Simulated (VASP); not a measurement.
Output of a VASP run:

File OSZICAR:
```
...
DAV:   4    -0.472717825217E+02   -0.60814E+00   -0.60769E+00  1035   0.226E+01
DAV:   5    -0.472878171360E+02   -0.16035E-01   -0.16033E-01  1234   0.362E+00    0.896E+00
DAV:   6    -0.441225417241E+02    0.31653E+01   -0.20896E+00  1055   0.236E+01    0.702E+00
DAV:   7    -0.410211499893E+02    0.31014E+01   -0.89341E-01   920   0.690E+00    0.198E+00
DAV:   8    -0.422315426149E+02   -0.12104E+01   -0.10603E+00   869   0.828E+00    0.143E+00
DAV:   9    -0.419181455069E+02    0.31340E+00   -0.17630E-01   861   0.369E+00    0.685E-01
DAV:  10    -0.421205110275E+02   -0.20237E+00   -0.56342E-02   878   0.223E+00    0.453E-01
DAV:  11    -0.422231480301E+02   -0.10264E+00   -0.64180E-02   866   0.223E+00    0.648E-02
DAV:  12    -0.422236660895E+02   -0.51806E-03   -0.79412E-03  1010   0.885E-01    0.158E-01
DAV:  13    -0.422264114162E+02   -0.27453E-02   -0.16260E-03   921   0.451E-01    0.649E-02
DAV:  14    -0.422260127643E+02    0.39865E-03   -0.50276E-04   871   0.222E-01    0.259E-02
DAV:  15    -0.422265974806E+02   -0.58472E-03   -0.50586E-04   844   0.282E-01    0.644E-02
DAV:  16    -0.422265401455E+02    0.57335E-04   -0.89592E-05   904   0.108E-01    0.275E-02
DAV:  17    -0.422265816895E+02   -0.41544E-04   -0.80968E-06  1006   0.288E-02    0.111E-02
DAV:  18    -0.422266129302E+02   -0.31241E-04   -0.22941E-05   872   0.449E-02    0.108E-02
DAV:  19    -0.422266164918E+02   -0.35615E-05   -0.23306E-06   920   0.163E-02    0.445E-03
DAV:  20    -0.422266126144E+02    0.38774E-05   -0.62244E-07   880   0.816E-03    0.141E-03
DAV:  21    -0.422266135972E+02   -0.98282E-06   -0.45997E-08   746   0.196E-03    0.839E-04
DAV:  22    -0.422266147214E+02   -0.11241E-05   -0.18089E-08   487   0.168E-03    0.101E-03
DAV:  23    -0.422266150343E+02   -0.31297E-06   -0.10652E-08   439   0.123E-03    0.805E-05
DAV:  24    -0.422266150104E+02    0.23937E-07   -0.16214E-09   427   0.423E-04
   1 F= -.42226615E+02 E0= -.42226615E+02  d E =-.422266E+02
       N       E                     dE             d eps       ncg     rms          rms(c)
DAV:   1    -0.422268054835E+02   -0.19045E-03   -0.24275E-02   822   0.723E-01    0.602E-02
DAV:   2    -0.422268824932E+02   -0.77010E-04   -0.11231E-03  1103   0.203E-01    0.237E-02
DAV:   3    -0.422269367918E+02   -0.54299E-04   -0.42597E-05   866   0.584E-02    0.192E-02
DAV:   4    -0.422269347602E+02    0.20316E-05   -0.69219E-06  1095   0.173E-02    0.113E-02
DAV:   5    -0.422269360650E+02   -0.13048E-05   -0.89548E-06   855   0.275E-02    0.136E-03
DAV:   6    -0.422269386371E+02   -0.25722E-05   -0.33528E-06   864   0.165E-02    0.303E-03
DAV:   7    -0.422269386856E+02   -0.48507E-07   -0.80617E-08   706   0.258E-03
   2 F= -.42226939E+02 E0= -.42226939E+02  d E =-.323675E-03
       N       E                     dE             d eps       ncg     rms          rms(c)
DAV:   1    -0.422269266320E+02    0.12005E-04   -0.17397E-02   820   0.612E-01    0.517E-02
DAV:   2    -0.422269833406E+02   -0.56709E-04   -0.82000E-04  1077   0.173E-01    0.201E-02
DAV:   3    -0.422270219574E+02   -0.38617E-04   -0.31294E-05   866   0.497E-02    0.163E-02
DAV:   4    -0.422270204086E+02    0.15488E-05   -0.48060E-06  1132   0.146E-02    0.972E-03
DAV:   5    -0.422270211507E+02   -0.74218E-06   -0.73061E-06   845   0.245E-02    0.112E-03
DAV:   6    -0.422270232315E+02   -0.20807E-05   -0.28226E-06   861   0.149E-02    0.265E-03
DAV:   7    -0.422270233256E+02   -0.94118E-07   -0.71583E-08   693   0.235E-03
   3 F= -.42227023E+02 E0= -.42227023E+02  d E =-.408315E-03
```

### OUTCAR
```
------------------------ aborting loop because EDIFF is reached ----------------------------------------
  FORCE on cell =-STRESS in cart. coord.  units (eV):
  Direction    XX          YY          ZZ          XY          YZ          ZX
  --------------------------------------------------------------------------------------
  Total       -0.3097977     -0.3097977      0.0000964      0.0000000      0.0000000      0.0000000
  in kB       -6.7679117     -6.7679129      0.0021067      0.0000000      0.0000000      0.0000000
  external PRESSURE =      -4.5112393 kB  Pullay stress =       0.0000000 kB
  volume of cell :       73.34
      direct lattice vectors                 reciprocal lattice vectors
     1.845125782 -3.195851882  0.000000000     0.270984236 -0.156452808  0.000000000
     1.845125782  3.195851882  0.000000000     0.270984236  0.156452808  0.000000000
     0.000000000  0.000000000  6.218582675     0.000000000  0.000000000  0.160808347
 POSITION                                       TOTAL-FORCE (eV/Angst)
 -----------------------------------------------------------------------------------
      0.00000      0.00000      0.00000         0.000000      0.000000      0.000000
      1.84513      1.06529      1.45537        -0.000000      0.000000      0.000482
      1.84513     -1.06529      4.76321        -0.000000     -0.000000     -0.000482
 -----------------------------------------------------------------------------------
    total drift:                               -0.000000      0.000000      0.000000
  FREE ENERGIE OF THE ION-ELECTRON SYSTEM (eV)
  ---------------------------------------------------
  free  energy   TOTEN  =       -42.2270233256 eV

  energy  without entropy=      -42.2270233256  energy(sigma->0) =      -42.22702333

 reached required accuracy - stopping structural energy minimisation
```
(Selected blocks of OUTCAR.)

**POSCAR**
```
SnS2
1
    1.8451257817    -3.1958518825     0.0000000000
    1.8451257817     3.1958518825     0.0000000000
    0.0000000000     0.0000000000     6.2185826746
Sn S
1 2
Direct
  0.0000000000   0.0000000000   0.0000000000
  0.3333330000   0.6666670000   0.2350064284
  0.6666670000   0.3333330000   0.7649935716
```

Q: Write an INCAR and KPOINTS that could have produced this output.

A: This is not unique; one that fits is the input of the run itself, r2SCAN meta-GGA, plane waves, VASP's PBE PAW potentials (set 64).

**INCAR**
```
# general
SYSTEM  = SnS2
PREC    = Accurate
ENCUT   = 480   # plane-wave cut-off (eV)
LREAL   = .False.   # projection in real space or not
LASPH   = .True.

# electronic loop
EDIFF   = 1E-7   # SCF stop (eV)
NELM    = 100
ALGO    = Normal   # blocked Davidson
LMAXMIX = 4   # l cut-off of mixed one-centre charges
LMIXTAU = .True.

# smearing
ISMEAR  = 0   # Gaussian
SIGMA   = 0.05   # width (eV)

# functional
METAGGA = R2SCAN

# ions
IBRION  = 2   # conjugate gradients
NSW     = 30
ISIF    = 2   # forces and stress, cell fixed
EDIFFG  = -0.01   # ionic stop

# output
LWAVE   = .False.
LCHARG  = .False.
```

### KPOINTS
```
Automatic mesh
0
Gamma
6 6 4
0 0 0
```

POTCAR, in this order: Sn_d S (PBE.64 set). Program: vasp_std.

The compound is SnS2 in the 1T layered structure. This cell was strained or had an atom moved on purpose. Symmetry was kept, so distortions that lower it aren't found.
